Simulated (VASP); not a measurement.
Here is the system:

```yaml
crystal:
  lattice:
    - [4.32680, 0.00000, 0.00000]
    - [0.00000, 4.32680, 0.00000]
    - [0.00000, 0.00000, 4.32680]
  atoms:
    - { symbol: Cs, position: [0.00000, 0.00000, 0.00000] }
    - { symbol: Br, position: [0.50000, 0.50000, 0.50000] }
```

Calculation: r2SCAN meta-GGA, VASP's PBE PAW potentials (set 64) (plane waves; VASP). Settings: 520 eV cut-off, 7×7×7 Γ-centred mesh, tetrahedra with Blöchl corrections, potentials Cs_sv Br.

Unless said otherwise, spin-orbit coupling is left out, though it shifts the bands of the heavy elements here.

Q: Tabulate the total density of states (states/eV per cell) against energy (eV; zero at the valence-band maximum or, without a gap, the Fermi level).

A: 
| E (eV) | DOS (states/eV) |
|---|---|
| -9.94 | 0.00 |
| -9.22 | 0.00 |
| -8.38 | 0.00 |
| -7.66 | 0.00 |
| -6.82 | 7.91 |
| -6.10 | 0.00 |
| -5.26 | 0.00 |
| -4.54 | 0.00 |
| -3.70 | 0.00 |
| -2.98 | 0.00 |
| -2.14 | 0.00 |
| -1.42 | 0.00 |
| -0.58 | 4.61 |
| 0.14 | 0.00 |
| 0.86 | 0.00 |
| 1.70 | 0.00 |
| 2.42 | 0.00 |
| 3.26 | 0.00 |
| 3.98 | 0.00 |
| 4.82 | 0.00 |
| 5.54 | 0.10 |
| 6.38 | 2.93 |
| 7.10 | 2.83 |
| 7.94 | 4.21 |
| 8.66 | 2.24 |
The rows are single points of a finer curve. The filled bands are about as narrow as the spacing of the rows, so their widths, peak heights and electron counts can't be read from the table.

Within 2 eV below the valence-band maximum the largest weight inside VASP's projection spheres is Br p.

The compound is CsBr in the CsCl type structure. It was relaxed first.
